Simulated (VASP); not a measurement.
# LuCr2Si2 (I4/mmm) in VASP: single point with r2SCAN

Aim: the single point of LuCr2Si2 with r2SCAN.

All numbers are computed with VASP 6.6.1; they aren't measurements. Logs are shortened: lines on timing, memory, paths and dates and some standing lists are left out, and cuts for length are marked.

## 1. The cell of the first run

It takes space group I4/mmm (No. 139, tetragonal). The conventional cell has a = 3.904 Å, b = 3.904 Å, c = 10.635 Å, α = 90.00°, β = 90.00°, γ = 90.00°. Si (site symmetry 4mm) has 1 Si at 2.42 Å and 4 Cr at 2.43 Å and 4 Lu at 3.01 Å within 3.2 Å. Within 4.2 Å of Lu (site symmetry 4/mmm) lie 10 Si at 3.01 to 4.11 Å and 8 Cr at 3.30 Å and 4 Lu at 3.90 Å. Within 3.3 Å of Cr (site symmetry -4m2) lie 4 Si at 2.43 Å and 4 Cr at 2.76 Å and 4 Lu at 3.30 Å.

## 2. Single point, r2SCAN

The input, POSCAR:

```
LuCr2Si2
1.0
    0.0000000000      3.9038720000      0.0000000000
    3.9038720000      0.0000000000      0.0000000000
    1.9519360000      1.9519360000     -5.3174280000
Si Lu Cr
2 1 2
Direct
    0.3861000000      0.3861000000      0.2278000000
    0.6139000000      0.6139000000      0.7722000000
    0.0000000000      0.0000000000      0.0000000000
    0.7500000000      0.2500000000      0.5000000000
    0.2500000000      0.7500000000      0.5000000000
```

The input, INCAR.step1:

```
ALGO     = Normal         # electronic algorithm
EDIFF    = 1E-4           # SCF threshold, eV
ENCUT    = 520            # plane-wave cutoff, eV
GGA      = PE             # functional
ISMEAR   = -1             # smearing method
LASPH    = T              # aspherical terms in the spheres
LCHARG   = F              # write CHGCAR
LREAL    = F              # projectors in reciprocal space
LWAVE    = T              # write WAVECAR
NBANDS   = 36             # bands
NELM     = 60             # most SCF steps
PREC     = Accurate       # precision mode
SIGMA    = 0.0481         # smearing width, eV
```

The input, INCAR.step2:

```
ALGO     = Normal         # electronic algorithm
EDIFF    = 1E-6           # SCF threshold, eV
ENCUT    = 520            # plane-wave cutoff, eV
ISIF     = 2              # what is computed and relaxed
ISMEAR   = -1             # smearing method
ISTART   = 1            
LASPH    = T              # aspherical terms in the spheres
LCHARG   = F              # write CHGCAR
LMIXTAU  = T            
LREAL    = F              # projectors in reciprocal space
LWAVE    = F              # write WAVECAR
METAGGA  = R2SCAN         # meta-GGA
NBANDS   = 36             # bands
NELM     = 60             # most SCF steps
PREC     = Accurate       # precision mode
SIGMA    = 0.0481         # smearing width, eV
```

The input, KPOINTS:

```
k-points
0
Gamma
  9 9 9
```

Potentials or basis: VASP PAW PBE potentials, release 64 (Si, Lu, Cr_pv).

The run is started by

```bash
> cat potpaw_PBE.64/Si/POTCAR potpaw_PBE.64/Lu/POTCAR potpaw_PBE.64/Cr_pv/POTCAR > POTCAR
> cp INCAR.step1 INCAR
> mpirun -np 1 vasp_std > vasp.out
> cp INCAR.step2 INCAR
> mpirun -np 1 vasp_std > vasp.out
```

OUTCAR:

```text
EDIFF = 1E-6
   ENCUT = 520
   ISIF = 2
   ISMEAR = -1
   ISTART = 1
   LASPH = T
   LREAL = F
   METAGGA = R2SCAN
   NELM = 60
   PREC = Accurate

 ion  position               nearest neighbor table
   1  0.386  0.386  0.228-   2 2.42   4 2.43   5 2.43   5 2.43   4 2.43   3 3.01   3 3.01   3 3.01
                             3 3.01
   2  0.614  0.614  0.772-   1 2.42   4 2.43   5 2.43   4 2.43   5 2.43   3 3.01   3 3.01   3 3.01
                             3 3.01
   3  0.000  0.000  0.000-   2 3.01   2 3.01   2 3.01   1 3.01   2 3.01   1 3.01   1 3.01   1 3.01
                             5 3.30   4 3.30   5 3.30   4 3.30   4 3.30   5 3.30   5 3.30   4 3.30
   4  0.750  0.250  0.500-   1 2.43   1 2.43   2 2.43   2 2.43   5 2.76   5 2.76   5 2.76   5 2.76
                             3 3.30   3 3.30   3 3.30   3 3.30
   5  0.250  0.750  0.500-   1 2.43   1 2.43   2 2.43   2 2.43   4 2.76   4 2.76   4 2.76   4 2.76
                             3 3.30   3 3.30   3 3.30   3 3.30

  LATTYP: Found a body centered tetragonal cell.
 ALAT       =     3.9038720000
 C/A-ratio  =     2.7241815305

  Lattice vectors:

 A1 = (  -1.9519360000,   1.9519360000,   5.3174280000)
 A2 = (   1.9519360000,  -1.9519360000,   5.3174280000)
 A3 = (   1.9519360000,   1.9519360000,  -5.3174280000)

Analysis of symmetry for initial positions (statically):
=====================================================================
 Subroutine PRICEL returns:
 Original cell was already a primitive cell.

 Routine SETGRP: Setting up the symmetry group for a
 body centered tetragonal supercell.

 Subroutine GETGRP returns: Found 16 space group operations
 (whereof 16 operations were pure point group operations)
 out of a pool of 16 trial point group operations.

The static configuration has the point symmetry D_4h.

Analysis of symmetry for dynamics (positions and initial velocities):
=====================================================================
 Subroutine PRICEL returns:
 Original cell was already a primitive cell.

 Routine SETGRP: Setting up the symmetry group for a
 body centered tetragonal supercell.

 Subroutine GETGRP returns: Found 16 space group operations
 (whereof 16 operations were pure point group operations)
 out of a pool of 16 trial point group operations.
[... 103 lines left out ...]
   LSORBIT =      F    spin-orbit coupling
   LASPH  =      T    aspherical Exc in radial PAW
   ENCUT  =  520.0 eV  38.22 Ry    6.18 a.u.   7.26  7.26 11.14*2*pi/ulx,y,z
   NELM   =     60;   NELMIN=  2; NELMDL=  0     # of ELM steps
   EDIFF  = 0.1E-05   stopping-criterion for ELM
   LREAL  =      F    real-space projection
   EDIFFG = 0.1E-04   stopping-criterion for IOM
   NSW    =      0    number of steps for IOM
   IBRION =     -1    ionic relax: 0-MD 1-quasi-New 2-CG
   NFREE  =      0    steps in history (QN), initial steepest desc. (CG)
   ISIF   =      2    stress and relaxation
   ISYM   =      2    0-nonsym 1-usesym 2-fastsym
   POTIM  = 0.5000    time-step for ionic-motion
   TEBEG  =    0.0;   TEEND  =   0.0 temperature during run
   PSTRESS=    0.0 pullay stress
   NELECT =      57.0000    total number of electrons
   NUPDOWN=      -1.0000    fix difference up-down
   EMIN   =  10.00;   EMAX   =-10.00  energy-range for DOS
   EFERMI =   0.00;   METHOD = LEGACY
   ISMEAR =    -1;   SIGMA  =   0.05  broadening in eV -4-tet -1-fermi 0-gaus
   EFERMI_NEDOS =   21; number of points for ismear=-14 and -15
   IALGO  =     38    algorithm
   IMIX   =      4    mixing-type and parameters
     AMIX     =   0.40;   BMIX     =  1.00
     AMIX_MAG =   1.60;   BMIX_MAG =  1.00
  volume/ion in A,a.u.               =      16.21       109.38
  Fermi-wavevector in a.u.,A,eV,Ry     =   1.455913  2.751277 28.840048  2.119684
  Thomas-Fermi vector in A             =   2.572893
   LORBIT       =      0    0 simple, 1 ext, 2 COOP (PROOUT), +10 PAW based schemes
   METAGGA = R2SCAN    functional components
   LHFCALC =     F    Hartree Fock is set to
   AEXX    =    0.0000 exact exchange contribution
   IVDW    =     0    specifies the selected vdW correction
   LEPSILON=     F    determine dielectric tensor
   LRPA    =     F    only Hartree local field effects (RPA)
 non-spin polarized calculation
  energy-cutoff  :      520.00
  volume of cell :       81.04
 maximum number of plane-waves:      2206
 NGX is ok and might be reduce to    30
   NGX = 15   NGY = 15   NGZ = 23

 number of electron      57.0000006 magnetization

 Free energy of the ion-electron system (eV)
  ---------------------------------------------------
  ext. energy  EPLUGINS =         0.00000000
  ---------------------------------------------------
  free energy    TOTEN  =       -87.11146445 eV

  energy without entropy =      -87.06311556  energy(sigma->0) =      -87.08729000

 E-fermi :   7.2240     XC(G=0): -12.6354

 val. band max:        7.2212358281   @ k =   0.2222   0.0000   0.0000
 cond. band min:       7.2248011035   @ k =  -0.1111  -0.4444   0.2222
 fundamental gap:      0.0035652753
 Fermi energy:         7.2240258965

 k-point     1 :       0.0000    0.0000    0.0000
  band No.  band energies     occupation
      1     -50.6629      2.00000
      2     -37.5871      2.00000
      3     -37.5871      2.00000
      4     -37.3901      2.00000
      5     -37.3779      2.00000
      6     -37.3779      2.00000
[... 925 lines left out ...]
     35      10.3961      0.00000
     36      10.5903      0.00000

 [... further k-points ...]

------------------------ aborting loop because EDIFF is reached ----------------------------------------

  FORCE on cell =-STRESS in cart. coord.  units (eV):
  Direction    XX          YY          ZZ          XY          YZ          ZX
  --------------------------------------------------------------------------------------
  -------------------------------------------------------------------------------------
  Total       -5.6292610     -5.6292610     -3.3802208      0.0000000      0.0000000      0.0000000
  in kB     -111.2933484   -111.2933484    -66.8286812      0.0000000      0.0000000      0.0000000
  external PRESSURE =     -96.4717927 kB  Pullay stress =       0.0000000 kB

 VOLUME and BASIS-vectors are now :
 -----------------------------------------------------------------------------
  energy-cutoff  :      520.00
  volume of cell :       81.04
      direct lattice vectors                 reciprocal lattice vectors
     0.000000000  3.903872000  0.000000000     0.000000000  0.256155940  0.094030422
     3.903872000  0.000000000  0.000000000     0.256155940  0.000000000  0.094030422
     1.951936000  1.951936000 -5.317428000     0.000000000  0.000000000 -0.188060844

 POSITION                                       TOTAL-FORCE (eV/Angst)
 -----------------------------------------------------------------------------------
      1.95194      1.95194     -1.21131         0.000000      0.000000     -0.261446
      3.90387      3.90387     -4.10612        -0.000000     -0.000000      0.261446
      0.00000      0.00000      0.00000        -0.000000     -0.000000     -0.000000
      1.95194      3.90387     -2.65871         0.000000      0.000000     -0.000000
      3.90387      1.95194     -2.65871        -0.000000      0.000000     -0.000000
 -----------------------------------------------------------------------------------
    total drift:                                0.000000     -0.000000     -0.000000

  FREE ENERGIE OF THE ION-ELECTRON SYSTEM (eV)
  ---------------------------------------------------
  free  energy   TOTEN  =       -87.1114644461 eV

  energy  without entropy=      -87.0631155590  energy(sigma->0) =      -87.08729000
```

OSZICAR.step1:

```text
N       E                     dE             d eps       ncg     rms          rms(c)
DAV:   1     0.472925766286E+03    0.47293E+03   -0.26854E+04  8060   0.435E+03
DAV:   2     0.777582997505E+01   -0.46515E+03   -0.45199E+03  6384   0.697E+02
DAV:   3    -0.387983948121E+02   -0.46574E+02   -0.44721E+02  5752   0.149E+02
DAV:   4    -0.420528451608E+02   -0.32545E+01   -0.32019E+01  8428   0.354E+01
DAV:   5    -0.421912760447E+02   -0.13843E+00   -0.13790E+00  8204   0.583E+00    0.222E+01
DAV:   6    -0.496338128454E+02   -0.74425E+01   -0.14704E+02  7144   0.657E+01    0.409E+01
DAV:   7    -0.363284555126E+02    0.13305E+02   -0.67137E+01  7956   0.152E+02    0.742E+00
DAV:   8    -0.365310401954E+02   -0.20258E+00   -0.79304E+00  7092   0.222E+01    0.399E+00
DAV:   9    -0.363314427898E+02    0.19960E+00   -0.83594E-01  7412   0.739E+00    0.180E+00
DAV:  10    -0.363113256643E+02    0.20117E-01   -0.12695E-01  8244   0.555E+00    0.751E-01
DAV:  11    -0.363123316219E+02   -0.10060E-02   -0.22329E-02  8008   0.977E-01    0.153E-01
DAV:  12    -0.363123243508E+02    0.72710E-05   -0.14376E-03  7384   0.222E-01    0.580E-02
DAV:  13    -0.363123216460E+02    0.27048E-05   -0.71536E-05  3640   0.991E-02
   1 F= -.36312322E+02 E0= -.36283603E+02  d E =-.574367E-01
```

It took 10 min on 1 thread of Intel Xeon Platinum 8488C (Sapphire Rapids), shared host; peak memory 0.37 GiB.

Results:

```
Free energy            : -87.1115 eV
Pressure               : -9.6 GPa
Largest force          : 0.261 eV/Å
Band gap on the k mesh : zero (an odd number of electrons rules out a gap without spin polarisation)
```

Forces on the atoms (eV/Å):
```
Si   0.000  0.000 -0.261
Si   0.000  0.000  0.261
Lu   0.000  0.000  0.000
Cr   0.000  0.000  0.000
Cr   0.000  0.000  0.000
```

Caveat: the cell stands under tension; the PAW data sets were made with another functional, which shifts forces and pressure a little; spin-orbit coupling is left out, which moves the levels of the heavy elements; the run has no spin polarisation. Spin polarisation is off, so any magnetic state and its effect on volume and gap are missing.
